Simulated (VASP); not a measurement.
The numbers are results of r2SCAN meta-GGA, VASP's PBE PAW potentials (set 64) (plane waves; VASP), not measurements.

Input for VASP

File POSCAR:
```
Sm
1
   -2.0246940000     2.0246940000     2.0246940000
    2.0246940000    -2.0246940000     2.0246940000
    2.0246940000     2.0246940000    -2.0246940000
Sm
1
Direct
  0.0000000000   0.0000000000   0.0000000000
```

**INCAR**
```
SYSTEM=Sm
PREC=Accurate; ENCUT=400; LREAL=.False.
LASPH=.True.
EDIFF=1E-6; NELM=100; ALGO=Normal
LMAXMIX=6; LMIXTAU=.True.
ISMEAR=1; SIGMA=0.1
METAGGA=R2SCAN
IBRION=2; NSW=60; ISIF=3
EDIFFG=-0.01
LWAVE=.False.; LCHARG=.False.
```

File KPOINTS:
```
Automatic mesh
0
Gamma
11 11 11
0 0 0
```

POTCAR, in this order: Sm_3 (PBE.64 set). Program: vasp_std.

Output

**OUTCAR**
```
 ion  position               nearest neighbor table
   1  0.000  0.000  0.000-
  LATTYP: Found a body centered cubic cell.
 ALAT       =     4.0493880000
 Subroutine PRICEL returns:
 Original cell was already a primitive cell.
 Subroutine GETGRP returns: Found 48 space group operations
The static configuration has the point symmetry O_h .
The dynamic configuration has the point symmetry O_h .
 Subroutine INISYM returns: Found 48 space group operations
 Subroutine IBZKPT returns following result:
 Found     56 irreducible k-points:

 Following reciprocal coordinates:
            Coordinates               Weight
  0.000000  0.000000  0.000000      1.000000
  0.090909  0.000000  0.000000     12.000000
  0.181818  0.000000  0.000000     12.000000
  0.272727  0.000000  0.000000     12.000000
  0.363636  0.000000  0.000000     12.000000
  0.454545  0.000000  0.000000     12.000000
  0.090909  0.090909  0.000000     24.000000
  0.181818  0.090909  0.000000     48.000000
  0.272727  0.090909  0.000000     48.000000
  0.363636  0.090909  0.000000     48.000000
...
```

### OSZICAR
```
       N       E                     dE             d eps       ncg     rms          rms(c)
DAV:   1     0.221998172534E+02    0.22200E+02   -0.45675E+03  1016   0.874E+02
DAV:   2    -0.315289168087E+02   -0.53729E+02   -0.52975E+02  1066   0.203E+02
DAV:   3    -0.322659795129E+02   -0.73706E+00   -0.71921E+00  1361   0.248E+01
DAV:   4    -0.322708522027E+02   -0.48727E-02   -0.48460E-02  1290   0.156E+00
DAV:   5    -0.322708992609E+02   -0.47058E-04   -0.47037E-04  1394   0.117E-01    0.325E+00
DAV:   6    -0.292386298982E+02    0.30323E+01   -0.76505E-01  1010   0.105E+01    0.141E+00
DAV:   7    -0.296308520804E+02   -0.39222E+00   -0.13459E-01  1023   0.391E+00    0.831E-01
DAV:   8    -0.295792627934E+02    0.51589E-01   -0.25383E-02  1016   0.176E+00    0.315E-01
DAV:   9    -0.296605915739E+02   -0.81329E-01   -0.26528E-02  1016   0.209E+00    0.113E-01
DAV:  10    -0.296020733356E+02    0.58518E-01   -0.15492E-02  1011   0.139E+00    0.810E-02
DAV:  11    -0.296178517684E+02   -0.15778E-01   -0.69694E-03  1014   0.951E-01    0.540E-02
DAV:  12    -0.296021589296E+02    0.15693E-01   -0.28076E-03  1017   0.551E-01    0.690E-03
DAV:  13    -0.296016034771E+02    0.55545E-03   -0.25983E-04  1137   0.207E-01    0.311E-03
DAV:  14    -0.296015954874E+02    0.79897E-05   -0.10758E-05  1159   0.364E-02    0.341E-03
DAV:  15    -0.296015942808E+02    0.12066E-05   -0.63071E-07   689   0.103E-02    0.193E-03
DAV:  16    -0.296015948613E+02   -0.58056E-06   -0.80703E-07   541   0.943E-03
   1 F= -.29601595E+02 E0= -.29601131E+02  d E =-.296016E+02
       N       E                     dE             d eps       ncg     rms          rms(c)
DAV:   1    -0.296861545402E+02   -0.84560E-01   -0.29806E+00  1013   0.215E+01    0.137E+00
DAV:   2    -0.296141873571E+02    0.71967E-01   -0.10895E-01  1011   0.360E+00    0.598E-01
DAV:   3    -0.296017007413E+02    0.12487E-01   -0.69778E-02  1055   0.296E+00    0.103E-01
DAV:   4    -0.296051633055E+02   -0.34626E-02   -0.17559E-03  1059   0.459E-01    0.739E-02
DAV:   5    -0.296042139305E+02    0.94938E-03   -0.85018E-04  1047   0.377E-01    0.262E-02
DAV:   6    -0.296054893125E+02   -0.12754E-02   -0.10667E-03  1036   0.384E-01    0.313E-03
DAV:   7    -0.296055050238E+02   -0.15711E-04   -0.14659E-05  1116   0.384E-02    0.198E-03
DAV:   8    -0.296055080915E+02   -0.30678E-05   -0.31296E-06  1005   0.188E-02    0.131E-03
DAV:   9    -0.296055061827E+02    0.19089E-05   -0.42386E-07   524   0.827E-03    0.292E-04
DAV:  10    -0.296055069933E+02   -0.81062E-06   -0.75113E-08   516   0.403E-03
   2 F= -.29605507E+02 E0= -.29605166E+02  d E =-.391213E-02
       N       E                     dE             d eps       ncg     rms          rms(c)
DAV:   1    -0.296059153649E+02   -0.40918E-03   -0.14171E-02  1016   0.147E+00    0.953E-02
DAV:   2    -0.296055649252E+02    0.35044E-03   -0.52334E-04  1013   0.253E-01    0.417E-02
DAV:   3    -0.296055008980E+02    0.64027E-04   -0.33084E-04  1056   0.205E-01    0.717E-03
DAV:   4    -0.296055202384E+02   -0.19340E-04   -0.93055E-06  1053   0.340E-02    0.520E-03
DAV:   5    -0.296055209133E+02   -0.67492E-06   -0.33814E-06  1052   0.237E-02
   3 F= -.29605521E+02 E0= -.29605168E+02  d E =-.392605E-02
```

OUTCAR:
```
------------------------ aborting loop because EDIFF is reached ----------------------------------------
  FORCE on cell =-STRESS in cart. coord.  units (eV):
  Direction    XX          YY          ZZ          XY          YZ          ZX
  --------------------------------------------------------------------------------------
  Total       -0.0060701     -0.0060701     -0.0060701      0.0000000      0.0000000     -0.0000000
  in kB       -0.2835711     -0.2835711     -0.2835711      0.0000000      0.0000000     -0.0000000
  external PRESSURE =      -0.2835711 kB  Pullay stress =       0.0000000 kB
  volume of cell :       34.30
      direct lattice vectors                 reciprocal lattice vectors
    -2.046738991  2.046738991  2.046738991     0.000000000  0.244291042  0.244291042
     2.046738991 -2.046738991  2.046738991     0.244291042  0.000000000  0.244291042
     2.046738991  2.046738991 -2.046738991     0.244291042  0.244291042  0.000000000
 POSITION                                       TOTAL-FORCE (eV/Angst)
 -----------------------------------------------------------------------------------
      0.00000     -0.00000      0.00000         0.000000      0.000000     -0.000000
 -----------------------------------------------------------------------------------
    total drift:                               -0.000000     -0.000000      0.000000
  FREE ENERGIE OF THE ION-ELECTRON SYSTEM (eV)
  ---------------------------------------------------
  free  energy   TOTEN  =       -29.6055209133 eV

  energy  without entropy=      -29.6044607569  energy(sigma->0) =      -29.60516753

 reached required accuracy - stopping structural energy minimisation
```
(Selected blocks of OUTCAR.)

CONTCAR:
```
Sm
   1.00000000000000
    -2.0467389914819787    2.0467389914819787    2.0467389914819787
     2.0467389914819787   -2.0467389914819787    2.0467389914819787
     2.0467389914819787    2.0467389914819787   -2.0467389914819787
  Sm
     1
Direct
     0.0000000000000000    0.0000000000000000    0.0000000000000000
```

**OUTCAR**
```
 val. band max:        3.0913277464   @ k =   0.2727   0.1818  -0.0000

 cond. band min:       3.1075799469   @ k =   0.3636   0.1818   0.0000


 Fermi energy:         3.0977148001

 k-point     1 :       0.0000    0.0000    0.0000
  band No.  band energies     occupation
      1     -39.4509      2.00000
      2     -17.9602      2.00000
      3     -17.9602      2.00000
      4     -17.9602      2.00000
      5      -1.5207      2.00000
      6       4.8351     -0.00000
      7       4.8351     -0.00000
      8       4.8351     -0.00000
      9       6.9101      0.00000

 k-point     2 :       0.0909    0.0000    0.0000
  band No.  band energies     occupation
      1     -39.4429      2.00000
      2     -18.0355      2.00000
      3     -17.9824      2.00000
      4     -17.9610      2.00000
      5      -1.2696      2.00000
      6       4.6470     -0.00000
      7       4.7423     -0.00000
      8       5.0837     -0.00000
      9       6.6310      0.00000

 k-point     3 :       0.1818    0.0000    0.0000
  band No.  band energies     occupation
      1     -39.4215      2.00000
      2     -18.2319      2.00000
      3     -18.0413      2.00000
      4     -17.9631      2.00000
      5      -0.5902      2.00000
      6       4.2031     -0.00000
      7       4.3270     -0.00000
      8       5.8100      0.00000
      9       6.4298      0.00000

 k-point     4 :       0.2727    0.0000    0.0000
  band No.  band energies     occupation
      1     -39.3933      2.00000
      2     -18.4775      2.00000
      3     -18.1170      2.00000
      4     -17.9659      2.00000
      5       0.2611      2.00000
      6       3.7150     -0.00000
      7       3.8599     -0.00000
      8       6.6544      0.00000
      9       6.9492      0.00000

 k-point     5 :       0.3636    0.0000    0.0000
  band No.  band energies     occupation
      1     -39.3672      2.00000
      2     -18.6931      2.00000
      3     -18.1853      2.00000
...
```

The 4f electrons are frozen in the core of the lanthanide potential, so 4f levels and their magnetism are missing. The result is a metal: the "val. band max" and "cond. band min" lines give only the mesh levels next to the Fermi energy, not the edges of a gap. Energy and stress use the plane-wave basis of the starting cell.

The structure was generated: Sm was put into the bcc type (Im-3m), which need not be its known phase. This run relaxes it. Symmetry was kept, so distortions that lower it aren't found.
